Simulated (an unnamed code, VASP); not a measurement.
# Mo2N: VASP beside the unnamed code, part 2 of 2

Wanted: the spread between two codes on one cell, functional and k mesh. The cell is taken from a series of runs on this material, whose earlier steps may have relaxed, scaled, displaced or heated it; both programs get it as it stands.

VASP 6.6.1 and the unnamed code.

So far: Set-up; the unnamed code: zone-centre phonons, PBE.

## Step 3: VASP: zone-centre phonons, PBE

Level of this step: PBE, no spin polarisation; plane waves and PAW (N, Mo_sv) (VASP).

The same cell, functional, mesh and smearing now go to VASP, with its own data sets.

Lines of VASP's logs that name or quote its potential files are left out.

Input file INCAR:

```
SYSTEM = Mo2N
PREC = Accurate
ENCUT = 600
EDIFF = 1E-08
NELM = 120
ISMEAR = 1
SIGMA = 0.2
LREAL = .FALSE.
ALGO = Normal
GGA = PE
NBANDS = 22
LASPH = .TRUE.
LORBIT = 11
LWAVE = .FALSE.
LCHARG = .FALSE.
ISIF = 2
IBRION = 8
GGA_COMPAT = .FALSE.
NELMDL = -8
KPAR = 2
```

Input file POSCAR:

```
Mo2N
1.0
    2.8011454422      0.0000000000      0.0000000000
   -1.4005727211      2.4986390060      0.0000000000
    0.0000000000      0.0000000000     28.6000000000
N Mo
1 2
Direct
    0.0000000000      0.0000000000      0.3496503497
    0.3267730688      0.6535461375      0.3965947824
    0.6732269312      0.3464538625      0.3027059170
```

Input file KPOINTS:

```
Automatic mesh
0
Gamma
18 18 1
0 0 0
```

PAW data sets: N and Mo_sv (PBE family, release 64).

On the command line:

```bash
$ mpirun -np 2 vasp_std
```

Numbers of over 12 decimals in the logs are rounded to 6 here.

Output:

```text
[banner, memory and clock lines left out]
running    2 mpi-ranks, on    1 nodes
 distrk:  each k-point on    1 cores,    2 groups
 distr:  one band on    1 cores,    1 groups

 POSCAR found type information on POSCAR N Mo
 POSCAR found :  2 types and       3 ions
 LDA part: xc-table for (Slater+PW92), standard interpolation
 POSCAR, INCAR and KPOINTS ok, starting setup
 FFT: planning ... GRIDC
 FFT: planning ... GRID_SOFT
 FFT: planning ... GRID
 WAVECAR not read
 entering main loop
       N       E                     dE             d eps       ncg     rms          rms(c)
DAV:   1     0.309295466286E+03    0.30930E+03   -0.19680E+04  5412   0.134E+03
DAV:   2    -0.117917553129E+02   -0.32109E+03   -0.31055E+03  5102   0.354E+02
DAV:   3    -0.310907996370E+02   -0.19299E+02   -0.18414E+02  5096   0.769E+01
DAV:   4    -0.318224783724E+02   -0.73168E+00   -0.69333E+00  4982   0.131E+01
DAV:   5    -0.318493625151E+02   -0.26884E-01   -0.26722E-01  5106   0.206E+00
DAV:   6    -0.318504316487E+02   -0.10691E-02   -0.10687E-02  5328   0.332E-01
DAV:   7    -0.318504480714E+02   -0.16423E-04   -0.16421E-04  5114   0.366E-02
DAV:   8    -0.318504484270E+02   -0.35557E-06   -0.35545E-06  5306   0.505E-03    0.294E+01
DAV:   9    -0.285331195237E+02    0.33173E+01   -0.22902E+01  4716   0.325E+01    0.842E+00
DAV:  10    -0.281747183378E+02    0.35840E+00   -0.36149E+00  4630   0.118E+01    0.667E+00
DAV:  11    -0.280295715663E+02    0.14515E+00   -0.72467E-01  4558   0.634E+00    0.523E-01
DAV:  12    -0.280273305995E+02    0.22410E-02   -0.36209E-02  4598   0.154E+00    0.246E-01
DAV:  13    -0.280266671177E+02    0.66348E-03   -0.19458E-03  5284   0.348E-01    0.830E-02
DAV:  14    -0.280264333537E+02    0.23376E-03   -0.30068E-04  4872   0.116E-01    0.376E-02
[...]
DAV:  22    -0.280266101985E+02   -0.10192E-04   -0.48172E-07  3732   0.184E-03    0.431E-04
DAV:  23    -0.280266158066E+02   -0.56081E-05   -0.23409E-07  3770   0.146E-03    0.288E-04
DAV:  24    -0.280266177361E+02   -0.19295E-05   -0.61021E-08  3584   0.709E-04    0.102E-04
DAV:  25    -0.280266186700E+02   -0.93391E-06   -0.29574E-08  3048   0.374E-04    0.418E-05
DAV:  26    -0.280266188014E+02   -0.13141E-06   -0.27658E-09  2854   0.172E-04    0.278E-05
DAV:  27    -0.280266188475E+02   -0.46111E-07   -0.50172E-10  2598   0.848E-05    0.769E-06
DAV:  28    -0.280266188628E+02   -0.15265E-07   -0.18326E-10  2608   0.513E-05    0.233E-06
DAV:  29    -0.280266188648E+02   -0.20300E-08    0.18735E-10  2230   0.243E-05
   1 F= -.28026619E+02 E0= -.28025996E+02  d E =-.186924E-02
 Linear response reoptimize wavefunctions to high precision
DAV:   1    -0.280266188656E+02   -0.82082E-09    0.23156E-10  2476   0.145E-05
DAV:   2    -0.280266188656E+02   -0.18190E-10    0.24820E-10  2188   0.603E-06
 Linear response DOF=           6
 Linear response progress:
  Degree of freedom:   1/  6
       N       E                     dE             d eps       ncg     rms          rms(c)
RMM:   1    -0.238577987937E+00   -0.23858E+00    0.46271E-02  8486   0.234E+00
RMM:   2    -0.225504071692E+00    0.13074E-01   -0.20424E-02  6342   0.596E-01    0.275E-01
RMM:   3    -0.226754310870E+00   -0.12502E-02   -0.33706E-03  6779   0.206E-01    0.146E-01
RMM:   4    -0.228370746685E+00   -0.16164E-02   -0.69828E-04  6586   0.130E-01    0.272E-02
RMM:   5    -0.228428285015E+00   -0.57538E-04   -0.63704E-05  7597   0.344E-02    0.684E-03
RMM:   6    -0.228376341288E+00    0.51944E-04   -0.52875E-06  7298   0.861E-03    0.218E-03
RMM:   7    -0.228372732111E+00    0.36092E-05   -0.72527E-07  7107   0.280E-03    0.739E-04
RMM:   8    -0.228376969851E+00   -0.42377E-05   -0.17719E-07  7822   0.112E-03    0.302E-04
RMM:   9    -0.228380303532E+00   -0.33337E-05   -0.56145E-08  7337   0.431E-04    0.663E-05
RMM:  10    -0.228379662973E+00    0.64056E-06   -0.32370E-08  7873   0.135E-04    0.194E-05
RMM:  11    -0.228379634461E+00    0.28511E-07   -0.29670E-08  7749   0.486E-05    0.746E-06
RMM:  12    -0.228379570920E+00    0.63541E-07   -0.14498E-08  7649   0.212E-05    0.334E-06
RMM:  13    -0.228379582487E+00   -0.11568E-07   -0.12540E-08  6723   0.139E-05    0.156E-06
RMM:  14    -0.228379566454E+00    0.16034E-07   -0.14667E-08  6671   0.133E-05    0.127E-06
RMM:  15    -0.228379579606E+00   -0.13153E-07   -0.13676E-08  6164   0.106E-05    0.628E-07
[...]
RMM:  12    -0.228742339981E+00    0.21488E-07   -0.39991E-08  7498   0.563E-05    0.111E-05
RMM:  13    -0.228742320855E+00    0.19126E-07   -0.59862E-08  7191   0.341E-05    0.500E-06
RMM:  14    -0.228742324408E+00   -0.35525E-08   -0.32260E-08  6866   0.419E-05    0.361E-06
 first order change of Fermi-energy   0.44246E-02
 force on displaced ion       1 direction 2 :  -0.000  -3.585   0.158
 Linear response progress:
  Degree of freedom:   3/  6
       N       E                     dE             d eps       ncg     rms          rms(c)
RMM:   1    -0.285417902023E+00   -0.28542E+00    0.10369E-01  8691   0.251E+00
RMM:   2    -0.269614181622E+00    0.15804E-01   -0.18537E-02  6054   0.641E-01    0.721E-01
RMM:   3    -0.270643301983E+00   -0.10291E-02   -0.37047E-03  6358   0.251E-01    0.424E-01
RMM:   4    -0.280563874741E+00   -0.99206E-02   -0.79509E-03  7160   0.386E-01    0.513E-01
[...]
RMM:   5    -0.530798933303E+00    0.67483E-04   -0.45890E-04 15390   0.923E-02    0.653E-02
RMM:   6    -0.530665851311E+00    0.13308E-03   -0.23466E-04 14059   0.564E-02    0.713E-03
RMM:   7    -0.530788555908E+00   -0.12270E-03   -0.20670E-04 14919   0.249E-02    0.310E-03
RMM:   8    -0.530843236660E+00   -0.54681E-04   -0.13627E-04 15575   0.108E-02    0.149E-03
RMM:   9    -0.530879830727E+00   -0.36594E-04   -0.87574E-05 15308   0.609E-03    0.271E-04
RMM:  10    -0.530879732677E+00    0.98050E-07   -0.54436E-05 16380   0.328E-03    0.188E-04
RMM:  11    -0.530881538451E+00   -0.18058E-05   -0.34921E-05 15714   0.205E-03    0.110E-04
RMM:  12    -0.530882000287E+00   -0.46184E-06   -0.22336E-05 15229   0.138E-03    0.269E-05
RMM:  13    -0.530881464240E+00    0.53605E-06   -0.14629E-05 15300   0.874E-04    0.553E-05
RMM:  14    -0.530881656991E+00   -0.19275E-06   -0.95549E-06 16851   0.570E-04    0.700E-05
[...]
RMM:  21    -0.530883703474E+00    0.80699E-06   -0.28536E-07 13896   0.108E-04    0.119E-05
RMM:  22    -0.530883561579E+00    0.14189E-06   -0.36258E-07 15564   0.590E-05    0.187E-05
RMM:  23    -0.530883874085E+00   -0.31251E-06   -0.29091E-07 12851   0.552E-05    0.373E-06
RMM:  24    -0.530883869213E+00    0.48715E-08   -0.14823E-07 16366   0.314E-05    0.436E-06
RMM:  25    -0.530883997761E+00   -0.12855E-06   -0.10314E-07 14607   0.327E-05    0.246E-06
RMM:  26    -0.530883958048E+00    0.39714E-07   -0.44549E-08 13897   0.232E-05    0.547E-07
RMM:  27    -0.530883968203E+00   -0.10155E-07   -0.49460E-08 13491   0.196E-05    0.808E-07
RMM:  28    -0.530883970018E+00   -0.18157E-08   -0.32536E-08  9325   0.177E-05    0.921E-07
 first order change of Fermi-energy   0.10850E-01
 force on displaced ion       2 direction 1 :  -3.131   0.019  -0.038
 Linear response progress:
  Degree of freedom:   5/  6
       N       E                     dE             d eps       ncg     rms          rms(c)
RMM:   1    -0.742315139441E+00   -0.74232E+00    0.37124E+00  4205   0.206E+01
RMM:   2    -0.540586450935E+00    0.20173E+00   -0.30325E-01  5814   0.386E+00    0.210E-01
RMM:   3    -0.539008693992E+00    0.15778E-02   -0.12159E-02  7875   0.628E-01    0.119E-01
RMM:   4    -0.537573270444E+00    0.14354E-02   -0.20277E-03  8512   0.233E-01    0.592E-02
RMM:   5    -0.537632448846E+00   -0.59178E-04   -0.59194E-04  7713   0.108E-01    0.820E-02
RMM:   6    -0.537403286462E+00    0.22916E-03   -0.16877E-04  7395   0.631E-02    0.634E-03
RMM:   7    -0.537511932465E+00   -0.10865E-03   -0.35626E-05  8513   0.248E-02    0.313E-03
RMM:   8    -0.537548024238E+00   -0.36092E-04    0.63924E-06  8382   0.831E-03    0.203E-03
RMM:   9    -0.537594341738E+00   -0.46318E-04   -0.29888E-06  7896   0.541E-03    0.401E-04
RMM:  10    -0.537592110702E+00    0.22310E-05   -0.32765E-06  8397   0.262E-03    0.170E-04
RMM:  11    -0.537593098225E+00   -0.98752E-06   -0.22905E-06  8973   0.149E-03    0.894E-05
RMM:  12    -0.537593284775E+00   -0.18655E-06   -0.14358E-06  8313   0.921E-04    0.478E-05
RMM:  13    -0.537593604143E+00   -0.31937E-06   -0.92191E-07  8691   0.604E-04    0.294E-05
RMM:  14    -0.537594259323E+00   -0.65518E-06   -0.58865E-07  8212   0.417E-04    0.151E-05
RMM:  15    -0.537594442573E+00   -0.18325E-06   -0.18976E-07  9174   0.270E-04    0.104E-05
RMM:  16    -0.537594895283E+00   -0.45271E-06   -0.14755E-07  8003   0.202E-04    0.782E-06
RMM:  17    -0.537594686439E+00    0.20884E-06   -0.14068E-07  7452   0.136E-04    0.794E-06
RMM:  18    -0.537594857455E+00   -0.17102E-06   -0.78792E-08  7766   0.101E-04    0.326E-06
RMM:  19    -0.537594882770E+00   -0.25315E-07   -0.77484E-08  9179   0.705E-05    0.226E-06
RMM:  20    -0.537594927195E+00   -0.44425E-07   -0.52785E-08  7861   0.544E-05    0.798E-07
RMM:  21    -0.537594946602E+00   -0.19407E-07   -0.37409E-08  8393   0.417E-05    0.659E-07
RMM:  22    -0.537594942491E+00    0.41106E-08   -0.42770E-08  6640   0.331E-05    0.486E-07
 first order change of Fermi-energy   0.93061E-01
 force on displaced ion       2 direction 2 :   0.000  -2.967   0.168
 Linear response progress:
  Degree of freedom:   6/  6
       N       E                     dE             d eps       ncg     rms          rms(c)
RMM:   1    -0.102505602373E+01   -0.10251E+01    0.35843E+00  4265   0.206E+01
RMM:   2    -0.817142140251E+00    0.20791E+00   -0.33132E-01  5880   0.385E+00    0.570E-01
RMM:   3    -0.818275174466E+00   -0.11330E-02   -0.79552E-03  7631   0.530E-01    0.364E-01
RMM:   4    -0.828466467114E+00   -0.10191E-01   -0.11769E-02  7232   0.468E-01    0.600E-01
RMM:   5    -0.817567055342E+00    0.10899E-01   -0.46734E-03  6430   0.335E-01    0.319E-02
RMM:   6    -0.817566714858E+00    0.34048E-06   -0.43365E-04  7975   0.815E-02    0.924E-03
RMM:   7    -0.817580706629E+00   -0.13992E-04   -0.64351E-05  7969   0.272E-02    0.489E-03
RMM:   8    -0.817596751782E+00   -0.16045E-04   -0.95560E-06  8590   0.112E-02    0.255E-03
RMM:   9    -0.817603304812E+00   -0.65530E-05   -0.83816E-09  8216   0.595E-03    0.111E-03
RMM:  10    -0.817599654381E+00    0.36504E-05    0.39361E-07  8032   0.297E-03    0.293E-04
RMM:  11    -0.817597568689E+00    0.20857E-05    0.23972E-07  8144   0.152E-03    0.157E-04
RMM:  12    -0.817597434743E+00    0.13395E-06    0.82696E-08  8138   0.976E-04    0.737E-05
RMM:  13    -0.817597469412E+00   -0.34668E-07    0.59837E-08  8272   0.630E-04    0.490E-05
RMM:  14    -0.817597677152E+00   -0.20774E-06    0.23488E-08  8214   0.446E-04    0.310E-05
RMM:  15    -0.817597719763E+00   -0.42611E-07   -0.71040E-08  8538   0.313E-04    0.151E-05
RMM:  16    -0.817597735380E+00   -0.15617E-07   -0.52005E-08  8101   0.217E-04    0.980E-06
RMM:  17    -0.817597771922E+00   -0.36542E-07    0.28735E-08  8508   0.141E-04    0.686E-06
RMM:  18    -0.817597841107E+00   -0.69185E-07    0.10800E-08  8176   0.111E-04    0.499E-06
RMM:  19    -0.817597900290E+00   -0.59183E-07   -0.22934E-08  7882   0.957E-05    0.200E-06
RMM:  20    -0.817597914212E+00   -0.13922E-07    0.27937E-08  7366   0.652E-05    0.144E-06
RMM:  21    -0.817597937791E+00   -0.23579E-07   -0.34963E-09  7893   0.515E-05    0.136E-06
RMM:  22    -0.817597956413E+00   -0.18622E-07    0.25238E-08  7540   0.431E-05    0.720E-07
RMM:  23    -0.817597961401E+00   -0.49879E-08   -0.17757E-08  6821   0.363E-05    0.728E-07
 first order change of Fermi-energy  -0.31585E+00
 force on displaced ion       2 direction 3 :   0.000   0.159 -10.950
 Linear response finished
```

Hardware: 2 MPI ranks of Intel Xeon Platinum 8488C (Sapphire Rapids), shared host.

Parts of OUTCAR (step 3):

```text
ion  position               nearest neighbor table
   1  0.000  0.000  0.350-   2 2.11   3 2.11   3 2.12   2 2.12   2 2.12   3 2.12
   2  0.327  0.654  0.397-   1 2.11   1 2.12   1 2.12   3 3.12   3 3.12   3 3.19
   3  0.673  0.346  0.303-   1 2.11   1 2.12   1 2.12   2 3.12   2 3.12   2 3.19

  LATTYP: Found a base centered orthorhombic cell.
 ALAT       =     2.8011454422
 B/A-ratio  =     1.7840123318
 C/A-ratio  =    10.2101088966

 Subroutine GETGRP returns: Found  4 space group operations
 (whereof  2 operations were pure point group operations)

The static configuration has the point symmetry C_1h.
 The point group associated with its full space group is C_2h.

 Found     91 irreducible k-points:

   k-points           NKPTS =     91   k-points in BZ     NKDIM =     91   number of bands    NBANDS=     22

   dimension x,y,z NGX =    24 NGY =   24 NGZ =  240
   dimension x,y,z NGXF=    48 NGYF=   48 NGZF=  480

   ENCUT  =  600.0 eV  44.10 Ry    6.64 a.u.   5.59  5.72 57.12*2*pi/ulx,y,z

   NELECT =      33.0000    total number of electrons

 k-points in reciprocal lattice and weights: Automatic mesh
   0.00000000  0.00000000  0.00000000       0.003
   0.05555556  0.00000000  0.00000000       0.012
   0.11111111  0.00000000  0.00000000       0.012
   0.16666667  0.00000000  0.00000000       0.012
   0.22222222  0.00000000  0.00000000       0.012
   0.27777778  0.00000000  0.00000000       0.012
   0.33333333  0.00000000  0.00000000       0.012
   0.38888889  0.00000000  0.00000000       0.012
   0.44444444  0.00000000  0.00000000       0.012
[...]
0.11111111  0.44444444  0.00000000       0.006
   0.00000000  0.50000000  0.00000000       0.003

 average (electrostatic) potential at core
       1 -72.5019       2 -83.9720       3 -83.9720

  Total       -0.4866052     -0.6344380      0.0584183      0.0000000      0.0007681      0.0000000
  in kB       -3.8947725     -5.0780219      0.4675784      0.0000000      0.0061479      0.0000000
  external PRESSURE =      -2.8350720 kB  Pullay stress =       0.0000000 kB

  energy-cutoff  :      600.00
  volume of cell :      200.17
      direct lattice vectors                 reciprocal lattice vectors
     2.801145442  0.000000000  0.000000000     0.356996815  0.200108939  0.000000000
    -1.400572721  2.498639006  0.000000000     0.000000000  0.400217878  0.000000000
     0.000000000  0.000000000 28.600000000     0.000000000  0.000000000  0.034965035

 POSITION                                       TOTAL-FORCE (eV/Angst)
 -----------------------------------------------------------------------------------
      0.00000      0.00000     10.00000         0.000000      0.000000      0.000000
      0.00000      1.63298     11.34261         0.000000      0.000414      0.044977
      1.40057      0.86566      8.65739         0.000000     -0.000414     -0.044977
 -----------------------------------------------------------------------------------
    total drift:                               -0.000000      0.000001      0.000015

 Eigenvectors and eigenvalues of the dynamical matrix
 ----------------------------------------------------

   1 f  =   18.305470 THz   115.016662 2PiTHz  610.604765 cm-1    75.705308 meV
             X         Y         Z           dx          dy          dz
      0.000000  0.000000 10.000000    -0.000000   -0.010515    0.965315
      0.000000  1.632976 11.342611    -0.000000    0.001847   -0.184457
      1.400573  0.865663  8.657389     0.000000    0.001847   -0.184457

   2 f  =    8.193787 THz    51.483082 2PiTHz  273.315313 cm-1    33.886765 meV
             X         Y         Z           dx          dy          dz
      0.000000  0.000000 10.000000    -0.000000   -0.965193   -0.010004
      0.000000  1.632976 11.342611    -0.000000    0.184772    0.003184
      1.400573  0.865663  8.657389     0.000000    0.184772    0.003184

   3 f  =    5.745121 THz    36.097662 2PiTHz  191.636622 cm-1    23.759902 meV
             X         Y         Z           dx          dy          dz
      0.000000  0.000000 10.000000     0.000000    0.000000    0.000000
      0.000000  1.632976 11.342611     0.000000   -0.021526    0.706779
      1.400573  0.865663  8.657389    -0.000000    0.021526   -0.706779

   4 f  =    3.917569 THz    24.614813 2PiTHz  130.676040 cm-1    16.201757 meV
             X         Y         Z           dx          dy          dz
      0.000000  0.000000 10.000000     0.965116   -0.000000    0.000000
      0.000000  1.632976 11.342611    -0.185136   -0.000000   -0.000000
      1.400573  0.865663  8.657389    -0.185136    0.000000    0.000000

   5 f  =    3.859800 THz    24.251839 2PiTHz  128.749073 cm-1    15.962843 meV
             X         Y         Z           dx          dy          dz
      0.000000  0.000000 10.000000     0.000000    0.000000   -0.000000
      0.000000  1.632976 11.342611    -0.707107    0.000000   -0.000000
      1.400573  0.865663  8.657389     0.707107   -0.000000   -0.000000

   6 f  =    3.241792 THz    20.368780 2PiTHz  108.134543 cm-1    13.406969 meV
             X         Y         Z           dx          dy          dz
      0.000000  0.000000 10.000000     0.000000   -0.000000   -0.000000
      0.000000  1.632976 11.342611     0.000000    0.706779    0.021526
      1.400573  0.865663  8.657389    -0.000000   -0.706779   -0.021526

   7 f/i=    0.003190 THz     0.020042 2PiTHz    0.106398 cm-1     0.013192 meV
             X         Y         Z           dx          dy          dz
      0.000000  0.000000 10.000000     0.000000   -0.244183    0.091165
      0.000000  1.632976 11.342611     0.000000   -0.639423    0.239102
      1.400573  0.865663  8.657389     0.000000   -0.639423    0.239102

   8 f/i=    0.004238 THz     0.026626 2PiTHz    0.141354 cm-1     0.017526 meV
             X         Y         Z           dx          dy          dz
      0.000000  0.000000 10.000000     0.261822    0.000000   -0.000000
      0.000000  1.632976 11.342611     0.682440    0.000000   -0.000000
      1.400573  0.865663  8.657389     0.682440    0.000000   -0.000000

   9 f/i=    0.015288 THz     0.096059 2PiTHz    0.509959 cm-1     0.063227 meV
             X         Y         Z           dx          dy          dz
      0.000000  0.000000 10.000000    -0.000000   -0.093089   -0.244449
      0.000000  1.632976 11.342611    -0.000000   -0.238734   -0.639371
      1.400573  0.865663  8.657389    -0.000000   -0.238734   -0.639371

 ELASTIC MODULI CONTR FROM IONIC RELAXATION (kBar)
 Direction    XX          YY          ZZ          XY          YZ          ZX
 --------------------------------------------------------------------------------
 XX        -438.8194   -265.4868   -360.6834     -0.0000     57.7774      0.0000
 YY        -265.4868   -519.7406   -383.5736      0.0000    -53.1809     -0.0000
 ZZ        -360.6834   -383.5736   -372.6010      0.0000      6.9066     -0.0000
 XY          -0.0000      0.0000      0.0000    -20.0882      0.0000     48.9595
 YZ          57.7774    -53.1809      6.9066      0.0000    -29.2380     -0.0000
 ZX           0.0000     -0.0000     -0.0000     48.9595     -0.0000   -119.3251
 --------------------------------------------------------------------------------
```

This run has no spin polarisation, so a moment on Mo, if there is one, isn't seen. Its electron count is odd, so without a moment it is a metal by construction.

## Step 4: Differences

Known differences besides the potentials themselves: the unnamed code cuts the interaction across the vacuum, VASP repeats the sheet without a dipole correction; the cutoff is 420 eV in the unnamed code and 600 eV in VASP. Total energies have different zeros and are not compared.

Both answers:

| quantity | unnamed code | VASP | difference |
| --- | --- | --- | --- |
| optical mode 1 (cm⁻¹) | 108.0 | 108.1 | -0.12 % |
| optical mode 2 (cm⁻¹) | 127.4 | 128.7 | -1.05 % |
| optical mode 3 (cm⁻¹) | 128.8 | 130.7 | -1.47 % |
| optical mode 4 (cm⁻¹) | 190.9 | 191.6 | -0.38 % |
| optical mode 5 (cm⁻¹) | 272.2 | 273.3 | -0.39 % |
| optical mode 6 (cm⁻¹) | 609.2 | 610.6 | -0.23 % |

Modes are paired by rising frequency, not by their patterns, so a pair may set unlike modes beside each other; they are those without the splitting of longitudinal modes. Where the cell holds vacuum, a pressure given here is an average over it and none of the material.

## Step 5: Summary of results

```yaml
r_m_s_difference_of_the_optical_zone_centre_modes_each_program_s_sorted_by_frequency_zone_centre_phonons_pbe: 1.2 cm⁻¹
difference_in_optical_mode_3_zone_centre_phonons_pbe: -1.5 %
```

**Reading.** The r.m.s. difference of the optical zone-centre modes, each program's sorted by frequency is 1.2 cm⁻¹ (zone-centre phonons, PBE). Among the rows given in per cent, the largest difference of the zone-centre phonons, PBE pair is in optical mode 3, -1.5 %. How closely two codes agree says nothing of how well the functional describes the real material.

[Lines on the potential files, build, host, timing and source positions are cut from VASP's logs without a mark.]

[Logs are printed without paths, hosts, clocks, repeated set-up lines and the standing remarks that a program may print on its own settings, such as how far it seeks lower states.]

[Hosts, paths, dates, database ids (printed as entryN), source tags and the programs' standing remarks are cut or masked in the printed files.]

[VASP runs that did not converge can be left out without a line of their own.]
